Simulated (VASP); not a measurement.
Computed with r2SCAN meta-GGA, VASP's PBE PAW potentials (set 64) (plane waves; VASP).

VASP ran on this input.

KPOINTS:
```
Automatic mesh
0
Gamma
21 21 21
0 0 0
```

### INCAR
```
ALGO  =  Normal
EDIFF  =  1E-7
ENCUT  =  400
ISIF  =  2
ISMEAR  =  -5
ISPIN  =  2
LASPH  =  .TRUE.
LCHARG  =  .FALSE.
LMAXMIX  =  4
LMIXTAU  =  .TRUE.
LORBIT  =  11
LREAL  =  .FALSE.
LWAVE  =  .FALSE.
METAGGA  =  R2SCAN
NEDOS  =  601
NELM  =  100
PREC  =  Accurate
SYSTEM  =  Ni
```

File KPOINTS_OPT:
```
k-points along high-symmetry lines
10
Line-mode
Reciprocal
  0.000000   0.000000   0.000000 ! GAMMA
  0.500000  -0.500000   0.500000 ! H

  0.500000  -0.500000   0.500000 ! H
  0.000000   0.000000   0.500000 ! N

  0.000000   0.000000   0.500000 ! N
  0.000000   0.000000   0.000000 ! GAMMA

  0.000000   0.000000   0.000000 ! GAMMA
  0.250000   0.250000   0.250000 ! P

  0.250000   0.250000   0.250000 ! P
  0.500000  -0.500000   0.500000 ! H

  0.250000   0.250000   0.250000 ! P
  0.000000   0.000000   0.500000 ! N
```

### POSCAR
```
Ni
2.7646570
 -0.4999999392   0.4999999392   0.4999999392
  0.4999999392  -0.4999999392   0.4999999392
  0.4999999392   0.4999999392  -0.4999999392
Ni
1
Cart
  0.0000000000   0.0000000000   0.0000000000
```

POTCAR, in this order: Ni (PBE.64 set). Program: vasp_std. The INCAR's line for the spin-polarised start is left out here.

Output of the run:

File OSZICAR:
```
       N       E                     dE             d eps       ncg     rms          rms(c)
DAV:   1     0.111884688554E+02    0.11188E+02   -0.41783E+03 10689   0.119E+03
DAV:   2    -0.137401663502E+02   -0.24929E+02   -0.24124E+02 10439   0.155E+02
DAV:   3    -0.140929525184E+02   -0.35279E+00   -0.35253E+00 11556   0.242E+01
DAV:   4    -0.140968618295E+02   -0.39093E-02   -0.39096E-02 11541   0.223E+00
DAV:   5    -0.140969730447E+02   -0.11122E-03   -0.11122E-03 11818   0.323E-01    0.104E+01
DAV:   6    -0.123604194116E+02    0.17366E+01   -0.27022E+01 10907   0.857E+01    0.817E+00
DAV:   7    -0.118448183860E+02    0.51560E+00   -0.73798E+00 11023   0.376E+01    0.239E+00
DAV:   8    -0.118342298520E+02    0.10589E-01   -0.39759E-02 10600   0.277E+00    0.151E+00
DAV:   9    -0.118289996801E+02    0.52302E-02   -0.73371E-02 11499   0.386E+00    0.371E-01
DAV:  10    -0.118309933148E+02   -0.19936E-02   -0.21946E-02 10870   0.182E+00    0.226E-01
DAV:  11    -0.118309716311E+02    0.21684E-04   -0.11392E-02 10752   0.157E+00    0.114E-01
DAV:  12    -0.118308111086E+02    0.16052E-03   -0.18413E-03 11255   0.664E-01    0.321E-02
DAV:  13    -0.118308133028E+02   -0.21942E-05   -0.10900E-05 10760   0.529E-02    0.240E-02
DAV:  14    -0.118308288815E+02   -0.15579E-04   -0.21088E-05 12626   0.551E-02    0.564E-03
DAV:  15    -0.118308342917E+02   -0.54102E-05   -0.47897E-06 11214   0.249E-02    0.201E-03
DAV:  16    -0.118308334189E+02    0.87279E-06   -0.45863E-07  6141   0.863E-03    0.112E-03
DAV:  17    -0.118308336261E+02   -0.20727E-06   -0.72421E-08  5196   0.302E-03    0.248E-04
DAV:  18    -0.118308337092E+02   -0.83014E-07   -0.10189E-08  5184   0.160E-03
   1 F= -.11830834E+02 E0= -.11830834E+02  d E =0.000000E+00  mag=     0.6046
       N       E                     dE             ncg
```

### OUTCAR
```
------------------------ aborting loop because EDIFF is reached ----------------------------------------
  FORCE on cell =-STRESS in cart. coord.  units (eV):
  Direction    XX          YY          ZZ          XY          YZ          ZX
  --------------------------------------------------------------------------------------
  Total       -0.0227071     -0.0227071     -0.0227071      0.0000000      0.0000000      0.0000000
  in kB       -3.4433340     -3.4433340     -3.4433340      0.0000000      0.0000000      0.0000000
  external PRESSURE =      -3.4433340 kB  Pullay stress =       0.0000000 kB
  volume of cell :       10.57
      direct lattice vectors                 reciprocal lattice vectors
    -1.382328332  1.382328332  1.382328332     0.000000000  0.361708567  0.361708567
     1.382328332 -1.382328332  1.382328332     0.361708567  0.000000000  0.361708567
     1.382328332  1.382328332 -1.382328332     0.361708567  0.361708567  0.000000000
 POSITION                                       TOTAL-FORCE (eV/Angst)
 -----------------------------------------------------------------------------------
      0.00000      0.00000      0.00000         0.000000     -0.000000     -0.000000
 -----------------------------------------------------------------------------------
    total drift:                                0.000000      0.000000     -0.000000
  FREE ENERGIE OF THE ION-ELECTRON SYSTEM (eV)
  ---------------------------------------------------
  free  energy   TOTEN  =       -11.8308337092 eV

  energy  without entropy=      -11.8308337092  energy(sigma->0) =      -11.83083371

 total charge

# of ion       s       p       d       tot
------------------------------------------
    1        0.518   0.528   8.357   9.403

 magnetization (x)

# of ion       s       p       d       tot
------------------------------------------
    1       -0.008  -0.031   0.659   0.620
```
(Selected blocks of OUTCAR.)

The run has a spin-polarised start. For a metal the tetrahedron method with Blöchl corrections gives inexact stress and forces.

The structure comes from a computed database's Ni entry (Im-3m); how it stands against other phases isn't given here. It was relaxed first.
